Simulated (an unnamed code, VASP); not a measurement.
**SiC (P6_3mc) in two plane-wave programs**

Wanted: the spread between two codes on one cell, functional and k mesh. The cell is taken from a series of runs on this material, whose earlier steps may have relaxed, scaled, displaced or heated it; both programs get it as it stands.

Program: the unnamed code. Level of theory: plane waves, with VASP 6.6.1 beside it; PBE. Results are calculated unless marked as measured.

### Step 1. The structure

The structure is hexagonal, space group P6_3mc (No. 186). The conventional cell has a = 3.094 Å, b = 3.094 Å, c = 10.129 Å, α = 90.00°, β = 90.00°, γ = 120.00°. Nearest to Si lie 4 C at 1.89 to 1.90 Å. Nearest to Si lie 4 C at 1.90 Å. C has 4 Si at 1.90 Å nearest. Nearest to C lie 4 Si at 1.89 to 1.90 Å. Farther neighbours are not listed.

Structure file:

```xyz
8
Lattice="3.0941 0.0000 0.0000 -1.5471 2.6796 0.0000 0.0000 0.0000 10.1292" Properties=species:S:1:pos:R:3 pbc="T T T"
Si    0.0000    0.0000    5.0631
Si    0.0000    1.7864    2.5313
Si    1.5471    0.8932    7.5959
Si    0.0000    0.0000   10.1277
C     0.0000    0.0000    1.8972
C     0.0000    0.0000    6.9618
C     0.0000    1.7864    4.4360
C     1.5471    0.8932    9.5006
```

### Step 2. VASP: single point, PBE, pair 1

A single point takes one fixed geometry, so differences don't come from the geometry; what else differs is listed under the comparison.

Lines of VASP's logs that name or quote its potential files are left out.

The input, INCAR:

```
SYSTEM = SiC
PREC = Accurate
ENCUT = 520
EDIFF = 1E-06
NELM = 120
ISMEAR = 0
SIGMA = 0.01
LREAL = .FALSE.
ALGO = Normal
GGA = PE
NBANDS = 24
LORBIT = 11
LWAVE = .FALSE.
LCHARG = .FALSE.
ISIF = 2
LASPH = .TRUE.
GGA_COMPAT = .FALSE.
EFERMI = MIDGAP
KPAR = 4
```

The input, POSCAR:

```
SiC
1.0
    3.0941376510      0.0000000290      0.0000000000
   -1.5470688506      2.6796017941      0.0000000000
    0.0000000000      0.0000000000     10.1291987102
Si C
4 4
Direct
    0.0000000000      0.0000000000      0.4998485844
    0.3333333333      0.6666666667      0.2499038090
    0.6666666667      0.3333333333      0.7499038090
    0.0000000000      0.0000000000      0.9998485844
    0.0000000000      0.0000000000      0.1873033778
    0.0000000000      0.0000000000      0.6873033778
    0.3333333333      0.6666666667      0.4379442288
    0.6666666667      0.3333333333      0.9379442288
```

The input, KPOINTS:

```
Automatic mesh
0
Gamma
10 10 3
0 0 0
```

PAW data sets: Si and C (PBE family, release 64).

The run is started by

```sh
$ mpirun -np 4 vasp_std
```

Numbers of over 12 decimals in the logs are rounded to 6 here.

The program printed:

```text
[banner, memory and clock lines left out]
running    4 mpi-ranks, on    1 nodes
 distrk:  each k-point on    1 cores,    4 groups
 distr:  one band on    1 cores,    1 groups

 POSCAR found type information on POSCAR SiC
 POSCAR found :  2 types and       8 ions
 LDA part: xc-table for (Slater+PW92), standard interpolation
 POSCAR, INCAR and KPOINTS ok, starting setup
 FFT: planning ... GRIDC
 FFT: planning ... GRID_SOFT
 FFT: planning ... GRID
 WAVECAR not read
 entering main loop
       N       E                     dE             d eps       ncg     rms          rms(c)
DAV:   1     0.804151918383E+02    0.80415E+02   -0.14646E+04  1344   0.119E+03
DAV:   2    -0.602065608047E+02   -0.14062E+03   -0.13034E+03  1808   0.205E+02
DAV:   3    -0.674026116674E+02   -0.71961E+01   -0.71425E+01  1792   0.452E+01
DAV:   4    -0.675053618874E+02   -0.10275E+00   -0.10264E+00  1720   0.619E+00
DAV:   5    -0.675074802785E+02   -0.21184E-02   -0.21178E-02  1760   0.843E-01    0.173E+01
DAV:   6    -0.604327776509E+02    0.70747E+01   -0.21145E+01  1736   0.207E+01    0.775E+00
DAV:   7    -0.602807454915E+02    0.15203E+00   -0.19827E+00  1864   0.653E+00    0.336E+00
DAV:   8    -0.602507482487E+02    0.29997E-01   -0.11237E-01  1640   0.169E+00    0.980E-01
DAV:   9    -0.602481890239E+02    0.25592E-02   -0.17032E-02  1744   0.731E-01    0.165E-01
DAV:  10    -0.602486906859E+02   -0.50166E-03   -0.14285E-03  1784   0.197E-01    0.787E-02
DAV:  11    -0.602487729963E+02   -0.82310E-04   -0.20978E-04  1736   0.939E-02    0.166E-02
DAV:  12    -0.602487752374E+02   -0.22412E-05   -0.85634E-06  1760   0.168E-02    0.603E-03
DAV:  13    -0.602487762543E+02   -0.10169E-05   -0.61973E-07  1304   0.472E-03    0.197E-03
DAV:  14    -0.602487764283E+02   -0.17395E-06   -0.74492E-08  1216   0.146E-03
   1 F= -.60248776E+02 E0= -.60248776E+02  d E =0.000000E+00
```

Parts of OUTCAR (step 2):

```text
ion  position               nearest neighbor table
   1  0.000  0.000  0.500-   7 1.89   7 1.89   7 1.89   6 1.90   2 3.10   2 3.10   2 3.10   3 3.10
                             3 3.10   3 3.10
   2  0.333  0.667  0.250-   5 1.90   5 1.90   5 1.90   7 1.90   1 3.10   1 3.10   1 3.10   4 3.10
                             4 3.10   4 3.10
   3  0.667  0.333  0.750-   6 1.90   6 1.90   6 1.90   8 1.90   4 3.10   4 3.10   4 3.10   1 3.10
                             1 3.10   1 3.10
   4  0.000  0.000  1.000-   8 1.89   8 1.89   8 1.89   5 1.90   3 3.10   3 3.10   3 3.10   2 3.10
                             2 3.10   2 3.10
   5  0.000  0.000  0.187-   2 1.90   2 1.90   2 1.90   4 1.90
   6  0.000  0.000  0.687-   3 1.90   3 1.90   3 1.90   1 1.90
   7  0.333  0.667  0.438-   1 1.89   1 1.89   1 1.89   2 1.90
   8  0.667  0.333  0.938-   4 1.89   4 1.89   4 1.89   3 1.90

  LATTYP: Found a hexagonal cell.
 ALAT       =     3.0941376510
 C/A-ratio  =     3.2736742358

 Subroutine GETGRP returns: Found 12 space group operations
 (whereof  6 operations were pure point group operations)

The static configuration has the point symmetry C_3v.
 The point group associated with its full space group is C_6v.

 Found     28 irreducible k-points:

   k-points           NKPTS =     28   k-points in BZ     NKDIM =     28   number of bands    NBANDS=     24

   dimension x,y,z NGX =    24 NGY =   24 NGZ =   80
   dimension x,y,z NGXF=    48 NGYF=   48 NGZF=  160

   ENCUT  =  520.0 eV  38.22 Ry    6.18 a.u.   5.75  5.75 18.83*2*pi/ulx,y,z

   NELECT =      32.0000    total number of electrons

 k-points in reciprocal lattice and weights: Automatic mesh
   0.00000000  0.00000000  0.00000000       0.003
   0.10000000 -0.00000000  0.00000000       0.020
   0.20000000 -0.00000000  0.00000000       0.020
   0.30000000 -0.00000000  0.00000000       0.020
   0.40000000 -0.00000000  0.00000000       0.020
   0.50000000 -0.00000000  0.00000000       0.010
   0.10000000  0.10000000  0.00000000       0.020
   0.20000000  0.10000000  0.00000000       0.040
   0.30000000  0.10000000  0.00000000       0.040
[...]
0.40000000  0.20000000  0.33333333       0.040
   0.30000000  0.30000000  0.33333333       0.040

 average (electrostatic) potential at core
       1 -80.5571       2 -80.5986       3 -80.5986       4 -80.5571       5 -45.0186
       6 -45.0186       7 -44.9582       8 -44.9582

 E-fermi :   9.1223

 k-point     1 :       0.0000    0.0000    0.0000
  band No.  band energies     occupation
    ...
     12       7.4293      2.00000
     13       7.4293      2.00000
     14       7.9600      2.00000
     15       8.0108      2.00000
     16       8.0108      2.00000
     17      12.9714      0.00000
     18      13.5514      0.00000
     19      14.1304      0.00000
     20      14.1895      0.00000
     21      14.8896      0.00000
    ...

 k-point     2 :       0.1000   -0.0000    0.0000
  band No.  band energies     occupation
    ...
     12       7.0960      2.00000
     13       7.1902      2.00000
     14       7.3731      2.00000
     15       7.8435      2.00000
     16       7.9321      2.00000
     17      13.3352      0.00000
     18      13.9077      0.00000
     19      14.0364      0.00000
     20      14.4588      0.00000
     21      14.7690      0.00000
    ...

 k-point     3 :       0.2000   -0.0000    0.0000
  band No.  band energies     occupation
    ...
     12       6.0010      2.00000
     13       6.6218      2.00000
     14       6.6715      2.00000
     15       7.4722      2.00000
     16       7.6499      2.00000
     17      12.3249      0.00000
     18      12.9673      0.00000
     19      13.4012      0.00000
     20      14.5597      0.00000
     21      14.9245      0.00000
    ...

  Total       -0.0275683     -0.0275683     -0.0212193     -0.0000000     -0.0000000     -0.0000000
  in kB       -0.5259390     -0.5259390     -0.4048158     -0.0000000     -0.0000000     -0.0000000
  external PRESSURE =      -0.4855646 kB  Pullay stress =       0.0000000 kB

  energy-cutoff  :      520.00
  volume of cell :       83.98
      direct lattice vectors                 reciprocal lattice vectors
     3.094137651  0.000000029  0.000000000     0.323191825  0.186594891  0.000000000
    -1.547068851  2.679601794  0.000000000    -0.000000003  0.373189776  0.000000000
     0.000000000  0.000000000 10.129198710     0.000000000  0.000000000  0.098724492

 POSITION                                       TOTAL-FORCE (eV/Angst)
 -----------------------------------------------------------------------------------
      0.00000      0.00000      5.06307        -0.000000     -0.000000      0.001614
     -0.00000      1.78640      2.53133        -0.000000     -0.000000     -0.000816
      1.54707      0.89320      7.59592         0.000000      0.000000     -0.000816
      0.00000      0.00000     10.12766         0.000000     -0.000000      0.001614
      0.00000      0.00000      1.89723        -0.000000     -0.000000     -0.000578
      0.00000      0.00000      6.96183        -0.000000      0.000000     -0.000578
     -0.00000      1.78640      4.43602         0.000000      0.000000     -0.000220
      1.54707      0.89320      9.50062        -0.000000      0.000000     -0.000220
 -----------------------------------------------------------------------------------
    total drift:                               -0.000000     -0.000000      0.000979

  FREE ENERGIE OF THE ION-ELECTRON SYSTEM (eV)
  ---------------------------------------------------
  free  energy   TOTEN  =       -60.2487764283 eV

  energy  without entropy=      -60.2487764283  energy(sigma->0) =      -60.24877643

 total charge
# of ion       s       p       d       tot
------------------------------------------
    1        0.707   0.958   0.000   1.665
    2        0.706   0.960   0.000   1.666
    3        0.706   0.960   0.000   1.666
    4        0.707   0.958   0.000   1.665
    5        0.836   1.694   0.000   2.530
    6        0.836   1.694   0.000   2.530
    7        0.836   1.696   0.000   2.533
    8        0.836   1.696   0.000   2.533
--------------------------------------------------
tot          6.170  10.618   0.000  16.788

[... 3 further parts left out ...]
```

The run ends at a pressure of -0.05 GPa, with forces up to 0.0016 eV/Å.

### Step 3. The unnamed code: single point, PBE, pair 1

The unnamed code runs on its default PAW (the set named soft_2) files.

The same cell, functional and mesh now go to the unnamed code.

The input, input.yaml:

```yaml
crystal:
  lattice:
    - [3.094137651, 2.9e-08, 0.0]
    - [-1.5470688506, 2.6796017941, 0.0]
    - [0.0, 0.0, 10.1291987102]
  atoms:
    - { symbol: Si, position: [0.0, 0.0, 0.4998485844] }
    - { symbol: Si, position: [0.3333333333, 0.6666666667, 0.249903809] }
    - { symbol: Si, position: [0.6666666667, 0.3333333333, 0.749903809] }
    - { symbol: Si, position: [0.0, 0.0, 0.9998485844] }
    - { symbol: C, position: [0.0, 0.0, 0.1873033778] }
    - { symbol: C, position: [0.0, 0.0, 0.6873033778] }
    - { symbol: C, position: [0.3333333333, 0.6666666667, 0.4379442288] }
    - { symbol: C, position: [0.6666666667, 0.3333333333, 0.9379442288] }
basis:
  ecutwfc: 420
  xc_grid: 2
hamiltonian:
  xc: pbe
kpoints:
  mp_grid: { grid: [10, 10, 3] }
  band_path: { path: [VBM, CBM], npoints: 1 }
scf:
  occupations: { method: fixed }
  n_extra_bands: 6
  self_checks: high
checkpoint:
  write: "../edges.run"
  compress: false
  write_wavefunctions: true
  write_every: 100000
```

The run is started by

```sh
$ dft run input.yaml --threads 12 --pin off --max-ram 56524MiB --backend cuda --events-out ev --progress --plain --runs-dir out --max-vram 78GiB
```

The program printed:

```text
[...]
Engine: dft, aarch64-unknown-linux-gnu
[...]
Pseudopotential: Si, paw, valence charge 4, recommended cutoff 420 eV (normal), Si.paw
Pseudopotential: C, paw, valence charge 4, recommended cutoff 420 eV (normal), C.paw
Functional definition: PBE
[...]
Crystal: 8 atoms, lattice volume = 83.982 Å³
Basis set: ecut = 420 eV, 1629 PW (Γ), exchange–correlation on 48×48×144 points (8 copies of the dense FFT grid, shifted against one another)
Bands: 22, of which v1, the nominal top of the filled ones, is band 16 counted from 1 (15 counted from 0)
[...]
Space group: P63mc (ITA 186), of the structure as read, at distance tolerance 4.4e-5 Å
k-points: 28 of 300 (time reversal used)
[...]
Functional: x = pbe(κ = 0.804, μ = 0.219515), c = pbe(β = 0.066725)
SCF iter   1: F=—  HF=-3548.646634 eV  |F-HF|=—  |Δ(HF+E_count)|=         —  Δρ=2.72e-3  dr2=6.71e-3  ethr=1.77e-3  ⟨swp⟩=4.6  Hψ=3052  notcnv=0  defer=107
[...]
SCF iter   2: F=—  HF=-3548.645901 eV  |F-HF|=—  |Δ(HF+E_count)|=   7.33e-4  Δρ=9.74e-4  dr2=4.61e-4  ethr=2.10e-5  ⟨swp⟩=2.2  Hψ=1293  notcnv=0  defer=112
[...]
SCF iter   5: F=—  HF=-3548.646105 eV  |F-HF|=—  |Δ(HF+E_count)|=   6.90e-7  Δρ=2.83e-5  dr2=3.66e-7  ethr=5.18e-8  ⟨swp⟩=2.0  Hψ=891  notcnv=0  defer=110
SCF iter   6: F=-3548.646105 eV  HF=-3548.646105 eV  |F-HF|=3.41e-8  |Δ(HF+E_count)|=   7.00e-7  Δρ=6.50e-6  dr2=2.49e-8  ethr=3.13e-10  ⟨swp⟩=9.9  Hψ=2648  notcnv=0
SCF 1 converged in 6 iterations: F = -3548.646105 eV  dr2 = 2.49e-8
[...]
SCF converged after 6 iterations
Free energy (F): -3548.646105 eV
[...]
Fermi energy:    9.363267 eV
--- Per-component energies (eV) ---
[...]
--- Band table (eV; the first three rows and the last of 28) ---
[...]
```

Run time: 2.3 s. Hardware: 1 × NVIDIA GB200 (shared by up to 2 runs) with 12 threads of Arm Neoverse V2, shared host; peak memory 1.2 GiB.

### Step 4. Comparison

Known differences besides the potentials themselves: fixed occupations in the unnamed code, narrow Gaussian smearing in VASP; the cutoff is 420 eV in the unnamed code and 520 eV in VASP. Total energies have different zeros and are not compared.

Compared:

| quantity | unnamed code | VASP | difference |
| --- | --- | --- | --- |
| gap on the k mesh (eV) | 2.224 | 2.223 | +0.001 |

A gap on the mesh is an upper bound, since the band edges may lie between its points.

### Step 5. The unnamed code: single point, PBE, pair 2

With cell and atoms fixed, the geometry can't cause a difference; cores, projectors, grids and the points listed under the comparison can. This pair takes another cell of the material, with 32 atoms against 8 for the pair before.

The cell is taken from a series of runs on this material, whose earlier steps may have relaxed, scaled, displaced or heated it; both programs get it as it stands.

The input, input.yaml:

```yaml
crystal:
  lattice:
    - [6.188275296876, 5.886751325445e-08, 0.0]
    - [-3.094137699419, 5.359203583272, 0.0]
    - [0.0, 0.0, 10.12919871]
  atoms:
    - { symbol: Si, position: [-7.411662006459e-35, 6.096809144133e-35, 0.4997503509832] }
    - { symbol: Si, position: [0.1666666666667, 0.3333333333333, 0.2498045857361] }
    - { symbol: Si, position: [0.3333333333333, 0.1666666666667, 0.7498045857361] }
    - { symbol: Si, position: [7.977585146167e-36, -4.197606401876e-35, 0.9997503509832] }
    - { symbol: C, position: [-1.615466520886e-34, 9.877667280312e-35, 0.1873899526245] }
    - { symbol: C, position: [2.08412910943e-34, -7.941030424163e-35, 0.6873899526245] }
    - { symbol: C, position: [0.1666666666667, 0.3333333333333, 0.4380551106562] }
    - { symbol: C, position: [0.3333333333333, 0.1666666666667, 0.9380551106562] }
    - { symbol: Si, position: [-5.551115123126e-17, 0.5, 0.4997503509832] }
    - { symbol: Si, position: [0.1666666666667, 0.8333333333333, 0.2498045857361] }
    - { symbol: Si, position: [0.3333333333333, 0.6666666666667, 0.7498045857361] }
    - { symbol: Si, position: [-5.551115123126e-17, 0.5, 0.9997503509832] }
    - { symbol: C, position: [-5.551115123126e-17, 0.5, 0.1873899526245] }
    - { symbol: C, position: [-5.551115123126e-17, 0.5, 0.6873899526245] }
    - { symbol: C, position: [0.1666666666667, 0.8333333333333, 0.4380551106562] }
    - { symbol: C, position: [0.3333333333333, 0.6666666666667, 0.9380551106562] }
    - { symbol: Si, position: [0.5, 8.27180612553e-25, 0.4997503509832] }
    - { symbol: Si, position: [0.6666666666667, 0.3333333333333, 0.2498045857361] }
    - { symbol: Si, position: [0.8333333333333, 0.1666666666667, 0.7498045857361] }
    - { symbol: Si, position: [0.5, 8.27180612553e-25, 0.9997503509832] }
    - { symbol: C, position: [0.5, 8.27180612553e-25, 0.1873899526245] }
    - { symbol: C, position: [0.5, 8.27180612553e-25, 0.6873899526245] }
    - { symbol: C, position: [0.6666666666667, 0.3333333333333, 0.4380551106562] }
    - { symbol: C, position: [0.8333333333333, 0.1666666666667, 0.9380551106562] }
    - { symbol: Si, position: [0.5, 0.5, 0.4997503509832] }
    - { symbol: Si, position: [0.6666666666667, 0.8333333333333, 0.2498045857361] }
    - { symbol: Si, position: [0.8333333333333, 0.6666666666667, 0.7498045857361] }
    - { symbol: Si, position: [0.5, 0.5, 0.9997503509832] }
    - { symbol: C, position: [0.5, 0.5, 0.1873899526245] }
    - { symbol: C, position: [0.5, 0.5, 0.6873899526245] }
    - { symbol: C, position: [0.6666666666667, 0.8333333333333, 0.4380551106562] }
    - { symbol: C, position: [0.8333333333333, 0.6666666666667, 0.9380551106562] }
basis:
  ecutwfc: 420.0
  ecutrho_ratio: 4
  xc_grid: 2
  fft_grid_basis: typed
  precision: f64
kpoints:
  mp_grid: { grid: [4, 4, 4], shift: [0.5, 0.5, 0.5] }
hamiltonian:
  pseudopotentials: { kind: paw }
scf:
  max_iter: 80
  self_checks: high
  occupations: { method: fermi_dirac, width: 0.01 }
output:
  forces: true
checkpoint:
  write: "../host.point.run"
  compress: false
  write_wavefunctions: true
  write_every: 100000
```

The program printed:

```text
Warning: crystal.symmetry: narrowed to the stabiliser of the k-point mesh — unitary ops 48 → 16; excluded 32 operations that carry a point of the 4×4×4 mesh (shift [0.5, 0.5, 0.5]) off the mesh (the r [...]
[...]
Crystal: 32 atoms, lattice volume = 335.927 Å³
[...]
SCF 1 converged in 6 iterations: F = -14194.588368 eV  dr2 = 5.65e-8
[...]
SCF converged after 6 iterations
Free energy (F): -14194.588368 eV
[...]
Fermi energy:    10.539464 eV
[...]
--- Forces (eV/Å), atoms counted from 1 ---
[...]
--- Band table (eV; the first three rows and the last of 12) ---
[...]
```

Elapsed: 2.2 s, on 1 × NVIDIA GB200 (shared by up to 2 runs) with 12 threads of Arm Neoverse V2, shared host; peak memory 1.2 GiB.

[end of part 1 of 2]

[Lines on the potential files, build, host, timing and source positions are cut from VASP's logs without a mark.]

[Logs are printed without paths, hosts, clocks, repeated set-up lines and the standing remarks that a program may print on its own settings, such as how far it seeks lower states.]

[Hosts, paths, dates, database ids (printed as entryN), source tags and the programs' standing remarks are cut or masked in the printed files.]

[VASP runs that did not converge can be left out without a line of their own.]
